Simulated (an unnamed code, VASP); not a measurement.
# H15C19 (amorphous poly(p-phenylene) at 300 K) in two plane-wave programs, part 2 of 2

One calculation is typed for both programs; each brings its own data sets. How far apart do they land? Of the first pair: The structure shown is the start of the unnamed-code relaxation below; VASP solves that cell, so the two are compared at the walk's first step.

VASP 6.6.1 and the unnamed code.

So far: Starting point; the unnamed code: relaxation, revPBE with D3(BJ); VASP: single point, revPBE with D3(BJ), start cell, pair 1.

**3. VASP: single point, revPBE with D3(BJ), start cell, pair 1 (continued)**

Level of this step: revPBE with D3(BJ); plane waves and PAW (C, H) (VASP).

Numbers of over 12 decimals in the logs are rounded to 6 here.

OUTCAR, selected parts (step 3):

```text
  FREE ENERGIE OF THE ION-ELECTRON SYSTEM (eV)
  ---------------------------------------------------
  free  energy   TOTEN  =     -1346.1669026551 eV

  energy  without entropy=    -1346.1669026551  energy(sigma->0) =    -1346.16690266
```

The run ends at a pressure of 3.93 GPa, with forces up to 4.2 eV/Å.

**4. Side by side**

Known differences besides the potentials themselves: the cutoff is 420 eV in the unnamed code and 520 eV in VASP (PREC = Accurate, projectors in real space); the unnamed code makes its cores anew for this functional, VASP keeps those of its PBE data sets. Total energies have different zeros and are not compared.

Forces on 10 of the 204 atoms, those with the largest forces and the largest differences (eV/Å; atoms numbered as in POSCAR):

| atom | unnamed code x, y, z | VASP x, y, z |
| --- | --- | --- |
| C33 | -2.197, 1.229, 2.382 | -2.216, 1.234, 2.406 |
| C35 | 0.369, -3.595, -0.169 | 0.370, -3.613, -0.171 |
| C36 | 1.688, 2.976, -2.490 | 1.699, 2.968, -2.518 |
| C44 | -2.310, 0.546, 2.293 | -2.284, 0.539, 2.253 |
| C54 | -0.315, -1.432, 3.194 | -0.340, -1.411, 3.182 |
| C71 | -0.409, 1.135, 1.034 | -0.395, 1.089, 1.047 |
| C85 | 0.623, 3.924, 0.843 | 0.621, 3.949, 0.840 |
| C92 | 0.762, 2.528, -2.729 | 0.736, 2.493, -2.721 |
| C97 | 0.212, 1.822, 0.400 | 0.213, 1.871, 0.385 |
| C112 | -0.868, -0.486, -1.717 | -0.853, -0.446, -1.673 |

The forces differ by 14 meV/Å r.m.s., which is 1.5 % of the r.m.s. force of 0.930 eV/Å (both taken over all components).

**5. The unnamed code: relaxation, revPBE with D3(BJ)**

This run makes the geometry at which the two programs are then compared.

The structure compared here is the end of the unnamed-code relaxation.

This is the run of step 2 again, met here at its other cell.

**6. VASP: single point, revPBE with D3(BJ), relaxed atoms in a fixed cell, pair 2**

The same cell, functional, mesh and smearing now go to VASP, with its own data sets.

INCAR

```
SYSTEM = H15C19
PREC = Accurate
ENCUT = 520
EDIFF = 1E-06
NELM = 120
ISMEAR = -1
SIGMA = 0.025
LREAL = Auto
ALGO = Normal
GGA = RE
IVDW = 12
NBANDS = 415
LORBIT = 11
LWAVE = .FALSE.
LCHARG = .FALSE.
ISIF = 2
LASPH = .TRUE.
GGA_COMPAT = .FALSE.
EFERMI = MIDGAP
```

POSCAR

```
H15C19
1.0
   13.0935300000      0.0000000000      0.0000000000
    0.0000000000     13.0935300000      0.0000000000
    0.0000000000      0.0000000000     13.0935300000
C H
114 90
Direct
    0.0489100000      0.1558500000      0.4851400000
    0.0787500000      0.0496300000      0.4528200000
    0.0993800000      0.9723500000      0.5240700000
    0.1206600000      0.8726400000      0.4927300000
    0.1237500000      0.8465100000      0.3886000000
    0.1048900000      0.9247900000      0.3171300000
    0.0825100000      0.0238600000      0.3487600000
    0.1429500000      0.7408200000      0.3532600000
    0.1965600000      0.7233700000      0.2615900000
    0.2082800000      0.6253600000      0.2222500000
    0.1669900000      0.5397600000      0.2728400000
    0.1178100000      0.5564300000      0.3670600000
    0.1058500000      0.6548400000      0.4063500000
    0.1716200000      0.4376600000      0.2248100000
    0.1893100000      0.3476300000      0.2807300000
    0.1920000000      0.2524900000      0.2328100000
    0.1759100000      0.2426400000      0.1267600000
    0.1592900000      0.3332300000      0.0709000000
    0.1570600000      0.4279900000      0.1186100000
    0.1788100000      0.1426000000      0.0739900000
    0.1308700000      0.1285000000      0.9784500000
    0.1367300000      0.0360700000      0.9260500000
    0.1921100000      0.9528900000      0.9661400000
    0.2392300000      0.9664100000      0.0619100000
    0.2318700000      0.0583600000      0.1149600000
    0.2002500000      0.8552000000      0.9102600000
    0.2057600000      0.8519800000      0.8029100000
    0.2134700000      0.7595100000      0.7508000000
    0.2154000000      0.6654100000      0.8030000000
    0.2116000000      0.6690200000      0.9106100000
[... 168 atom lines left out ...]
    0.5375200000      0.5614700000      0.5991400000
    0.6473600000      0.8636700000      0.6654100000
    0.6096400000      0.9172000000      0.4902300000
    0.6775500000      0.7331900000      0.7875700000
    0.5608600000      0.6660800000      0.8011700000
    0.6691200000      0.6026200000      0.7503400000
```

KPOINTS

```
Automatic mesh
0
Gamma
1 1 1
0 0 0
```

The projector-augmented-wave data sets are C and H (PBE family, release 64).

The run is started by

```sh
$ export OMP_NUM_THREADS=3
$ mpirun -np 1 vasp_gam
```

Output:

```text
[banner, memory and clock lines left out]
running    1 mpi-ranks, on    1 nodes
[...]
Offloading initialized ...    1 GPUs detected
[...]
[... a notice as in an earlier step ...]

 LDA part: xc-table for (Slater+PW92), standard interpolation
 POSCAR, INCAR and KPOINTS ok, starting setup
[...]
entering main loop
       N       E                     dE             d eps       ncg     rms          rms(c)
DAV:   1     0.378634477024E+04    0.37863E+04   -0.27882E+05   838   0.121E+03
DAV:   2    -0.976699611061E+03   -0.47630E+04   -0.44918E+04  1045   0.284E+02
DAV:   3    -0.142919613317E+04   -0.45250E+03   -0.44742E+03  1036   0.888E+01
DAV:   4    -0.144190033418E+04   -0.12704E+02   -0.12655E+02  1084   0.168E+01
[...]
DAV:  16    -0.132547565086E+04    0.64522E-04   -0.89788E-05  1004   0.189E-02    0.907E-03
DAV:  17    -0.132547563879E+04    0.12064E-04   -0.18488E-05   956   0.973E-03    0.332E-03
DAV:  18    -0.132547563895E+04   -0.15486E-06   -0.56345E-06  1004   0.431E-03
   1 F= -.13550302E+04 E0= -.13550302E+04  d E =-.277771E-20
```

Parts of OUTCAR (step 6):

```text
  FREE ENERGIE OF THE ION-ELECTRON SYSTEM (eV)
  ---------------------------------------------------
  free  energy   TOTEN  =     -1355.0301741975 eV

  energy  without entropy=    -1355.0301741975  energy(sigma->0) =    -1355.03017420
```

The run ends at a pressure of -0.31 GPa, with forces up to 0.046 eV/Å.

**7. Comparison**

Both answers:

| quantity | unnamed code | VASP | difference |
| --- | --- | --- | --- |
| gap on the k mesh (eV) | 2.412 | 2.411 | +0.001 |

The largest component of a force difference here is 37 meV/Å. A gap on the mesh is an upper bound, since the band edges may lie between its points.

**8. Results**

```yaml
r_m_s_force_difference_single_point_revpbe_with_d3_bj_start_cell_pair_1: 1.5 % of the r.m.s. force
r_m_s_force_difference_single_point_revpbe_with_d3_bj_relaxed_atoms_in_a_fixed_cell_pair_2: 14 meV/Å
```

What this shows: The r.m.s. force difference is 14 meV/Å (single point, revPBE with D3(BJ), relaxed atoms in a fixed cell, pair 2), beyond the 12 meV/Å picked in this series as the mark of a large difference. What causes the difference of the single point, revPBE with D3(BJ), relaxed atoms in a fixed cell, pair 2 pair stays open here. Such differences can come from data sets, numerical settings and the points named under the comparisons, not from the functional's error against experiment.

[Lines on the potential files, build, host, timing and source positions are cut from VASP's logs without a mark.]

[Logs are printed without paths, hosts, clocks, repeated set-up lines and the standing remarks that a program may print on its own settings, such as how far it seeks lower states.]

[Hosts, paths, dates, database ids (printed as entryN), source tags and the programs' standing remarks are cut or masked in the printed files.]

[VASP runs that did not converge can be left out without a line of their own.]
